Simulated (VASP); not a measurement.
All values below come from PBE GGA, VASP's PBE PAW potentials (set 64) (plane waves; VASP 6.6.1).

A VASP calculation is set up with these files.

**POSCAR**
```
InAs
1
    0.0000000000     3.0945267077     3.0945267077
    3.0945267077     0.0000000000     3.0945267077
    3.0945267077     3.0945267077     0.0000000000
In As
1 1
Direct
  0.0000000000   0.0000000000   0.0000000000
  0.2500000000   0.2500000000   0.2500000000
```

KPOINTS:
```
k-points along high-symmetry lines
15
Line-mode
Reciprocal
  0.000000   0.000000   0.000000 ! GAMMA
 -0.500000  -0.500000   0.000000 ! X

 -0.500000  -0.500000   0.000000 ! X
 -0.375000  -0.375000   0.250000 ! U

 -0.375000  -0.000000   0.375000 ! K
  0.000000   0.000000   0.000000 ! GAMMA

  0.000000   0.000000   0.000000 ! GAMMA
 -0.000000  -0.000000   0.500000 ! L

 -0.000000  -0.000000   0.500000 ! L
 -0.500000  -0.250000   0.250000 ! W

 -0.500000  -0.250000   0.250000 ! W
 -0.500000  -0.500000   0.000000 ! X
```

INCAR:
```
ENCUT = 520
LREAL = .False.   ! projection in real space or not
ALGO = Normal
SIGMA = 0.05   ! width (eV)
PREC = Accurate
NELM = 100
ISMEAR = 0   ! Gaussian
LASPH = .True.   ! aspherical one-centre terms
LORBIT = 11   ! lm-projected
LCHARG = .False.
LWAVE = .False.
SYSTEM = InAs
LMAXMIX = 4
GGA = PE   ! PBE
EDIFF = 1E-7
ICHARG = 11   ! fixed density
```

POTCAR, in this order: In_d As (PBE.64 set). Program: vasp_std. Read from the step before: CHGCAR.

Output of the run:

File OUTCAR:
```
 ion  position               nearest neighbor table
   1  0.000  0.000  0.000-   2 2.68   2 2.68   2 2.68   2 2.68
   2  0.250  0.250  0.250-   1 2.68   1 2.68   1 2.68   1 2.68
  LATTYP: Found a face centered cubic cell.
 ALAT       =     6.1890534154
 Subroutine PRICEL returns:
 Original cell was already a primitive cell.
 Subroutine GETGRP returns: Found 24 space group operations
The static configuration has the point symmetry T_d .
The dynamic configuration has the point symmetry T_d .
 Subroutine INISYM returns: Found 24 space group operations
   k-points           NKPTS =     90   k-points in BZ     NKDIM =     90   number of bands    NBANDS=     13
   number of dos      NEDOS =    301   number of ions     NIONS =      2
   total plane-waves  NPLWV =  46656
   dimension x,y,z NGX =    36 NGY =   36 NGZ =   36
   dimension x,y,z NGXF=    72 NGYF=   72 NGZF=   72
   ions per type =               1   1
   PREC   = accura    normal or accurate (medium, high low for compatibility)
   ISTART =      0    job   : 0-new  1-cont  2-samecut
   ICHARG =     11    charge: 1-file 2-atom 10-const
   ISPIN  =      1    spin polarized calculation?
   LNONCOLLINEAR =      F non collinear calculations
   LSORBIT =      F    spin-orbit coupling
   INIWAV =      1    electr: 0-lowe 1-rand  2-diag
   ENCUT  =  520.0 eV  38.22 Ry    6.18 a.u.   8.14  8.14  8.14*2*pi/ulx,y,z
   NELM   =    100;   NELMIN=  2; NELMDL= -5     # of ELM steps
   EDIFF  = 0.1E-06   stopping-criterion for ELM
   LREAL  =      F    real-space projection
   NLSPLINE    = F    spline interpolate recip. space projectors
   LMAXMIX     =    4 max onsite mixed and CHGCAR
   VOSKOWN=      0    Vosko Wilk Nusair interpolation
   EDIFFG = 0.1E-05   stopping-criterion for IOM
   NSW    =      0    number of steps for IOM
   NBLOCK =      1;   KBLOCK =      1    inner block; outer block
   IBRION =     -1    ionic relax: 0-MD 1-quasi-New 2-CG
   NFREE  =      0    steps in history (QN), initial steepest desc. (CG)
   ISIF   =      2    stress and relaxation
   ISYM   =      2    0-nonsym 1-usesym 2-fastsym
   TEIN   =    0.0    initial temperature
   TEBEG  =    0.0;   TEEND  =   0.0 temperature during run
   SMASS  =  -3.00    Nose mass-parameter (am)
   PSTRESS=    0.0 pullay stress
   NELECT =      18.0000    total number of electrons
   EFERMI =   0.00;   METHOD = LEGACY
   ISMEAR =     0;   SIGMA  =   0.05  broadening in eV -4-tet -1-fermi 0-gaus
   IALGO  =     38    algorithm
   LDIAG  =      T    sub-space diagonalisation (order eigenvalues)
   IMIX   =      4    mixing-type and parameters
     AMIX     =   0.40;   BMIX     =  1.00
     AMIX_MAG =   1.60;   BMIX_MAG =  1.00
     AMIN     =   0.10
   GGA     = PE    functional components
   VOSKOWN =     0    Vosko Wilk Nusair interpolation
   LHFCALC =     F    Hartree Fock is set to
   LHFONE  =     F    Hartree Fock one center treatment
   AEXX    =    0.0000 exact exchange contribution
   IVDW    =     0    specifies the selected vdW correction
   LEPSILON=     F    determine dielectric tensor
   LRPA    =     F    only Hartree local field effects (RPA)
  energy-cutoff  :      520.00
  volume of cell :       59.27
      direct lattice vectors                 reciprocal lattice vectors
     0.000000000  3.094526708  3.094526708    -0.161575597  0.161575597  0.161575597
     3.094526708  0.000000000  3.094526708     0.161575597 -0.161575597  0.161575597
     3.094526708  3.094526708  0.000000000     0.161575597  0.161575597 -0.161575597
 k-point     1 :   0.0000 0.0000 0.0000  plane waves:    1639
 k-point     2 :  -0.0357-0.0357 0.0000  plane waves:    1611
 k-point     3 :  -0.0714-0.0714 0.0000  plane waves:    1579
 k-point     4 :  -0.1071-0.1071 0.0000  plane waves:    1583
 k-point     5 :  -0.1429-0.1429 0.0000  plane waves:    1575
 k-point     6 :  -0.1786-0.1786 0.0000  plane waves:    1591
 k-point     7 :  -0.2143-0.2143 0.0000  plane waves:    1603
 k-point     8 :  -0.2500-0.2500 0.0000  plane waves:    1612
 k-point     9 :  -0.2857-0.2857 0.0000  plane waves:    1596
 k-point    10 :  -0.3214-0.3214 0.0000  plane waves:    1588
...
```

File OSZICAR:
```
       N       E                     dE             d eps       ncg     rms          rms(c)
DAV:   1     0.113285663441E+03    0.11329E+03   -0.84491E+03  2340   0.145E+03
DAV:   2     0.206097646383E+01   -0.11122E+03   -0.10782E+03  2430   0.323E+02
DAV:   3    -0.631515155866E+01   -0.83761E+01   -0.81982E+01  3050   0.912E+01
DAV:   4    -0.655039785154E+01   -0.23525E+00   -0.23430E+00  2688   0.170E+01
DAV:   5    -0.656044900490E+01   -0.10051E-01   -0.10050E-01  3489   0.312E+00
DAV:   6    -0.656068557494E+01   -0.23657E-03   -0.23657E-03  2912   0.417E-01
DAV:   7    -0.656069290154E+01   -0.73266E-05   -0.73262E-05  3524   0.735E-02
DAV:   8    -0.656069298958E+01   -0.88049E-07   -0.88232E-07  2770   0.827E-03
   1 F= -.65606930E+01 E0= -.65591242E+01  d E =-.313752E-02
```

File OUTCAR:
```
 val. band max:        3.8294555106   @ k =   0.0000   0.0000   0.0000

 cond. band min:       4.0418089386   @ k =   0.0000   0.0000   0.0357



 k-point     1 :       0.0000    0.0000    0.0000
  band No.  band energies     occupation
      1     -10.4359      2.00000
      2     -10.4359      2.00000
      3     -10.4359      2.00000
      4     -10.3365      2.00000
      5     -10.3365      2.00000
      6      -7.6049      2.00000
      7       3.2810      2.00000
      8       3.8295      1.46984
      9       3.8295      1.46984
     10       3.8295      1.46984
     11       7.7020      0.00000
     12       7.7020      0.00000
     13       7.7020      0.00000

 k-point     2 :      -0.0357   -0.0357    0.0000
  band No.  band energies     occupation
      1     -10.4380      2.00000
      2     -10.4351      2.00000
      3     -10.4351      2.00000
      4     -10.3367      2.00000
      5     -10.3363      2.00000
      6      -7.5892      2.00000
      7       2.9795      2.00000
      8       3.7836      1.94579
      9       3.7836      1.94579
     10       4.1320      0.00000
     11       7.6322      0.00000
     12       7.7661      0.00000
     13       7.7661      0.00000

 k-point     3 :      -0.0714   -0.0714    0.0000
  band No.  band energies     occupation
      1     -10.4442      2.00000
      2     -10.4328      2.00000
      3     -10.4328      2.00000
      4     -10.3375      2.00000
      5     -10.3356      2.00000
      6      -7.5423      2.00000
      7       2.5110      2.00000
      8       3.6556      2.00000
      9       3.6556      2.00000
     10       4.6008      0.00000
     11       7.4472      0.00000
     12       7.9488      0.00000
     13       7.9488      0.00000

 k-point     4 :      -0.1071   -0.1071    0.0000
  band No.  band energies     occupation
      1     -10.4540      2.00000
      2     -10.4291      2.00000
      3     -10.4291      2.00000
      4     -10.3389      2.00000
...
```

The density is held fixed in this step, so its total energy and stress have no physical meaning. Unless said otherwise, spin-orbit coupling is left out, though it shifts the bands of the heavy elements here.

The band edges printed in OUTCAR don't give a real gap. The 18 electrons fill nine bands, but bands 8 to 10 meet at Γ, so PBE makes InAs gapless here, with the single level (band 7) below the threefold one. Smearing partly fills all three at Γ, and VASP then counts these three states as valence states. The conduction band minimum that it prints is just band 10 at the next k-point towards L. Real InAs is a semiconductor with a small gap.

The compound is InAs in the zinc blende structure. It was relaxed first, which changed the volume by +7 %.
